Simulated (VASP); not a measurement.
Calculation: PBEsol GGA, VASP's PBE PAW potentials (set 64) (plane waves; VASP).

VASP ran on this input.

**INCAR**
```
# general
SYSTEM =HfO2(111) slab
PREC   =Normal
ENCUT  =450   # plane-wave cut-off (eV)
LREAL  =.FALSE.   # projection in real space or not
LASPH  =.TRUE.   # aspherical one-centre terms

# electronic loop
EDIFF  =1E-6
NELM   =100   # most electronic steps
NELMIN =4
ALGO   =Normal
LMAXMIX=6   # l cut-off of mixed one-centre charges

# smearing
ISMEAR =0
SIGMA  =0.05

# functional
GGA    =PS

# output
LWAVE  =.FALSE.
LCHARG =.FALSE.
LORBIT =11   # lm-projected
LVHAR  =.TRUE.

# other
LDIPOL =.TRUE.
IDIPOL =3
DIPOL  =0.5 0.5 0.5
```

KPOINTS:
```
Automatic mesh
0
Gamma
7 7 1
0 0 0
```

File POSCAR:
```
HfO2(111) slab
1
    3.5503446550     0.0000000000     0.0000000000
   -1.7751723275     3.0746890736     0.0000000000
    0.0000000000     0.0000000000    26.4210065816
O Hf
8 4
Direct
  0.3333330000   0.6666670000   0.3070226359
  0.0000000000   0.0000000000   0.4168725346
  0.6666670000   0.3333330000   0.3641403369
  0.6666670000   0.3333330000   0.5278801281
  0.3333330000   0.6666670000   0.4721198719
  0.3333330000   0.6666670000   0.6358596631
  0.0000000000   0.0000000000   0.5831274654
  0.6666670000   0.3333330000   0.6929773641
  0.0000000000   0.0000000000   0.3367037065
  0.6666670000   0.3333330000   0.4446632140
  0.3333330000   0.6666670000   0.5553367860
  0.0000000000   0.0000000000   0.6632962935
```

POTCAR, in this order: O Hf_pv (PBE.64 set). Program: vasp_std. Read from the step before: WAVECAR.

### Question
Predict the energy per atom (σ→0).

### Answer

- energy per atom (σ→0): -1006.4 kJ/mol of atoms

OSZICAR:
```
       N       E                     dE             d eps       ncg     rms          rms(c)
DAV:   1    -0.125165039982E+03   -0.12517E+03   -0.20346E-05  1132   0.340E-02    0.954E-03
DAV:   2    -0.125165038283E+03    0.16989E-05   -0.60401E-06   888   0.171E-02    0.624E-03
DAV:   3    -0.125165037993E+03    0.29005E-06   -0.10664E-06   668   0.737E-03    0.517E-03
DAV:   4    -0.125165037907E+03    0.85738E-07   -0.62043E-07   560   0.535E-03
   1 F= -.12516504E+03 E0= -.12516504E+03  d E =-.483840E-17
```

The cell is a thin slab with vacuum, built from HfO2 (fluorite, the high-temperature cubic form, which is unstable at 0 K; the monoclinic form is the stable one): (111) face.
